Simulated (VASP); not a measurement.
A convergence study with VASP on TiC (rock salt): one setting is varied, all else stays as given below, so the limit is that of these other settings.

```xyz
2
Lattice="0.0000 2.1650 2.1650 2.1650 0.0000 2.1650 2.1650 2.1650 0.0000" Properties=species:S:1:pos:R:3 pbc="T T T"
Ti     0.0000     0.0000     0.0000
C      2.1650     2.1650     2.1650
```

Calculation: PBEsol GGA, VASP's PBE PAW potentials (set 64) (plane waves; VASP 6.6.1). The tightest run used: 700 eV cut-off, 24×24×24 Γ-centred mesh, first-order Methfessel-Paxton smearing of 0.10 eV, potentials Ti_sv C.

Problem. The settings run are 1×1×1 mesh; 2×2×2 mesh; 3×3×3 mesh; 4×4×4 mesh; 5×5×5 mesh; 6×6×6 mesh; 7×7×7 mesh; 8×8×8 mesh; 9×9×9 mesh; 10×10×10 mesh; 11×11×11 mesh; 12×12×12 mesh; 13×13×13 mesh; 14×14×14 mesh; 15×15×15 mesh; 16×16×16 mesh; 17×17×17 mesh; 18×18×18 mesh; 19×19×19 mesh; 20×20×20 mesh; 21×21×21 mesh; 22×22×22 mesh; 23×23×23 mesh; 24×24×24 mesh. From which on does the stress (every component) stay within 0.2 GPa of the tightest run?

Solution. From 6×6×6 mesh on: it is off by 0.03 there and by no more than 0.2 in any finer run, while 5×5×5 mesh is off by 0.23.
```
setting        E (eV/atom)  pressure (GPa)  irreducible k-points  difference judged (GPa)
-------------  -----------  --------------  --------------------  -----------------------
1×1×1 mesh          0.3142          124.58                     1                   130.95
2×2×2 mesh         -9.1826            7.53                     3                    13.90
3×3×3 mesh         -9.7863           -5.23                     4                     1.13
4×4×4 mesh         -9.8728           -7.26                     8                     0.90
5×5×5 mesh         -9.8762           -6.59                    10                     0.23
6×6×6 mesh         -9.8916           -6.34                    16                     0.03
7×7×7 mesh         -9.8938           -6.28                    20                     0.09
8×8×8 mesh         -9.8965           -6.33                    29                     0.03
9×9×9 mesh         -9.8969           -6.32                    35                     0.04
10×10×10 mesh      -9.8974           -6.32                    47                     0.04
11×11×11 mesh      -9.8977           -6.34                    56                     0.03
12×12×12 mesh      -9.8980           -6.37                    72                     0.00
13×13×13 mesh      -9.8978           -6.35                    84                     0.01
14×14×14 mesh      -9.8977           -6.37                   104                     0.01
15×15×15 mesh      -9.8975           -6.38                   120                     0.01
16×16×16 mesh      -9.8974           -6.37                   145                     0.00
17×17×17 mesh      -9.8977           -6.36                   165                     0.00
18×18×18 mesh      -9.8978           -6.36                   195                     0.01
19×19×19 mesh      -9.8979           -6.35                   220                     0.01
20×20×20 mesh      -9.8980           -6.35                   256                     0.01
21×21×21 mesh      -9.8981           -6.37                   286                     0.00
22×22×22 mesh      -9.8980           -6.37                   328                     0.01
23×23×23 mesh      -9.8978           -6.37                   364                     0.01
24×24×24 mesh      -9.8978           -6.37                   413                     0.00
```

The compound is TiC in the rock salt structure. The cell was not relaxed at this level.
